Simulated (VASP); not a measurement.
VASP input:

### POSCAR
```
TlBr
1
    3.9495725043     0.0000000000     0.0000000000
    0.0000000000     3.9495725043     0.0000000000
    0.0000000000     0.0000000000     3.9104678260
Tl Br
1 1
Direct
  0.0000000000   0.0000000000   0.0000000000
  0.5000000000   0.5000000000   0.5000000000
```

**INCAR**
```
LMAXMIX  =  4
ALGO  =  Normal   # blocked Davidson
ISMEAR  =  0   # Gaussian
ENCUT  =  480   # plane-wave cut-off (eV)
ISIF  =  2   # forces and stress, cell fixed
PREC  =  Accurate
EDIFF  =  1E-7   # SCF stop (eV)
LCHARG  =  F
GGA  =  PS   # PBEsol
LASPH  =  T   # aspherical one-centre terms
SYSTEM  =  TlBr
SIGMA  =  0.05
LREAL  =  F
NELM  =  100   # most electronic steps
LWAVE  =  F
```

### KPOINTS
```
K-points
0
G
 6 6 6
0 0 0
```

POTCAR, in this order: Tl_d Br (PBE.64 set). Program: vasp_std.

Task: Write an equivalent input for Quantum ESPRESSO's pw.x.

Result: One equivalent input (not run):
```
&CONTROL
  calculation = 'scf'
  pseudo_dir = './pseudo'
  outdir = './out'
  tprnfor = .true.
  tstress = .true.
/
&SYSTEM
  ibrav = 0
  nat = 2
  ntyp = 2
  ecutwfc = 62
  occupations = 'smearing'
  smearing = 'gaussian'
  degauss = 0.003675
  input_dft = 'pbesol'
/
&ELECTRONS
  conv_thr = 7.3e-09
  electron_maxstep = 100
/
ATOMIC_SPECIES
  Tl 204.380 Tl.upf
  Br 79.904 Br.upf
CELL_PARAMETERS angstrom
     3.9495725    0.0000000    0.0000000
     0.0000000    3.9495725    0.0000000
     0.0000000    0.0000000    3.9104678
ATOMIC_POSITIONS crystal
  Tl   0.0000000  0.0000000  0.0000000
  Br   0.5000000  0.5000000  0.5000000
K_POINTS automatic
  6 6 6 0 0 0
```
What does not carry over: the potentials are each code's own (VASP's PAW set, PseudoDojo norm-conserving files in pw.x), so ENCUT and ecutwfc are chosen apart and not converted; conv_thr bounds pw.x's estimated SCF error, while EDIFF bounds the energy change between steps.

The compound is TlBr in the CsCl type structure. This cell was strained or had an atom moved on purpose.
